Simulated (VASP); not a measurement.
A run of VASP 6.6.1 is set up as follows.

Contents of INCAR:

```
  ALGO = Normal
  DIPOL = 0.5 0.5 0.500
  EDIFF = 1E-7
  ENCUT = 520
  GGA = PE
  IDIPOL = 3
  ISIF = 2
  ISMEAR = 0
  IVDW = 12
  LASPH = T
  LCHARG = F
  LDIPOL = T
  LREAL = F
  LWAVE = F
  NBANDS = 18
  NELM = 100
  PREC = Accurate
  SIGMA = 0.02
```

Contents of KPOINTS:

```
k-points
0
Gamma
  9 9 1
```

File POSCAR:

```
HfSeS
1.0
    3.6754652049      0.0000000000      0.0000000000
   -1.8377326025      3.1830462382      0.0000000000
    0.0000000000      0.0000000000     32.0000000000
Hf S Se
1 1 1
Direct
    0.0000000000      0.0000000000      0.5024323804
    0.3333333333      0.6666666667      0.5462190478
    0.6666666667      0.3333333333      0.4513485718
```

Potentials or basis: VASP PAW PBE potentials, release 64 (Hf_pv, S, Se).

Command:

```sh
$ cat potpaw_PBE.64/Hf_pv/POTCAR potpaw_PBE.64/S/POTCAR potpaw_PBE.64/Se/POTCAR > POTCAR
$ mpirun -np 1 vasp_std > vasp.out
```

Task: Predict the dispersion energy per atom.

Result: -0.241 eV.

Task: What does it give for the largest force?

Result: 0.060 eV/Å.

Task: Estimate the band gap on the k mesh.

Result: 0.76 eV, indirect (least direct gap 1.61 eV).

Forces in eV/Å, atoms in the order of the input:
```
Hf   0.000  0.000  0.013
S    0.000  0.000 -0.060
Se   0.000  0.000  0.047
```

Caveat: spin-orbit coupling is left out, which moves the levels of the heavy elements. PBE gaps usually lie below the measured ones, often by a third to a half.

The PBE+D3(BJ) single point behind this (3 atoms in its input) needed 2.7 min of wall time on one MPI rank of Intel Xeon Platinum 8488C (Sapphire Rapids). The host was shared with other jobs.
